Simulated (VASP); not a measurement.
Computed with PBE GGA, VASP's PBE PAW potentials (set 64) (plane waves; VASP 6.6.1).

Input for VASP

**INCAR**
```
ALGO=Exact
EDIFF=1E-8
ENCUT=500
GGA=PE
ISMEAR=0
LASPH=.TRUE.
LCHARG=.FALSE.
LOPTICS=.TRUE.
LREAL=.FALSE.
LWAVE=.TRUE.
NBANDS=320
NELM=1
PREC=Normal
SIGMA=0.01
SYSTEM=CdS
```

**POSCAR**
```
CdS
1.0
  2.0700000000  -3.5853450000   0.0000000000
  2.0700000000   3.5853450000   0.0000000000
  0.0000000000   0.0000000000   6.7200000000
Cd S
2 2
Cart
  2.0700000000  -1.1951173902   3.3600000000
  2.0700000000   1.1951173902   0.0000000000
  2.0700000000  -1.1951173902   5.8934400000
  2.0700000000   1.1951173902   2.5334400000
```

KPOINTS:
```
Regular mesh
0
gamma
 4 4 2
0 0 0
```

POTCAR, in this order: Cd_sv_GW S_GW (PBE.64 set). Program: vasp_std. Read from the step before: WAVECAR.

Output of the run:

### OSZICAR
```
       N       E                     dE             d eps       ncg     rms          rms(c)
DIA:   1    -0.123619640274E+02   -0.12362E+02    0.00000E+00     0   0.000E+00
   1 F= -.12361964E+02 E0= -.12361964E+02  d E =0.000000E+00
 imaginary and real dielectric function
```

File OUTCAR:
```


 plasma frequency squared (from intraband transitions) (eV^2)
  --------------------------------------------------------------------------------------
       0.000       0.000       0.000
       0.000       0.000       0.000
       0.000       0.000       0.000

 plasma frequency squared (from interband transitions, int dw w eps(2)(w)) (eV^2)
  --------------------------------------------------------------------------------------
     619.784       0.000       0.000       0.000      -0.000      -0.000
       0.000      -0.000     619.784       0.000       0.000      -0.000
      -0.000       0.000       0.000       0.000     611.607       0.000
```
(Selected blocks of OUTCAR.)

### OUTCAR
```
 val. band max:        2.8210303429   @ k =   0.0000   0.0000   0.0000

 cond. band min:       4.0296010387   @ k =   0.0000   0.0000   0.0000



 k-point     1 :       0.0000    0.0000    0.0000
  band No.  band energies     occupation
      1     -98.4913      2.00000
      2     -98.4911      2.00000
      3     -59.5646      2.00000
      4     -59.5640      2.00000
      5     -59.5634      2.00000
      6     -59.5634      2.00000
      7     -59.5633      2.00000
      8     -59.5633      2.00000
      9      -9.5140      2.00000
     10      -9.0823      2.00000
     11      -4.8700      2.00000
     12      -4.8640      2.00000
     13      -4.8640      2.00000
     14      -4.7799      2.00000
     15      -4.7799      2.00000
     16      -4.4524      2.00000
     17      -4.4524      2.00000
     18      -4.3599      2.00000
     19      -4.3599      2.00000
     20      -4.0161      2.00000
     21      -1.5244      2.00000
     22       2.0663      2.00000
     23       2.0664      2.00000
     24       2.7821      2.00000
     25       2.8210      2.00000
     26       2.8210      2.00000
     27       4.0296      0.00000
     28       5.5927      0.00000
     29       9.2792      0.00000
     30       9.2792      0.00000
     31       9.6064      0.00000
     32      10.3735      0.00000
     33      10.3736      0.00000
     34      10.5217      0.00000
     35      12.6619      0.00000
     36      12.6620      0.00000
     37      13.3981      0.00000
     38      14.3288      0.00000
     39      14.3288      0.00000
     40      14.7677      0.00000
     41      15.2295      0.00000
     42      17.1446      0.00000
     43      18.0361      0.00000
     44      18.0361      0.00000
     45      18.7125      0.00000
     46      19.6818      0.00000
     47      19.6819      0.00000
     48      21.7030      0.00000
     49      21.7030      0.00000
     50      21.9170      0.00000
     51      21.9171      0.00000
     52      23.4681      0.00000
...
```

This step starts from the orbitals of the step before and diagonalises the Hamiltonian once, to get many empty bands. It does not iterate the density to self-consistency itself, so its total energy is only as good as the orbitals it reads.

The compound is CdS in the wurtzite structure. The cell was not relaxed at this level. The k-mesh is coarse (spacing up to 0.47 per Å, 2π included), so the numbers may not be converged in it.
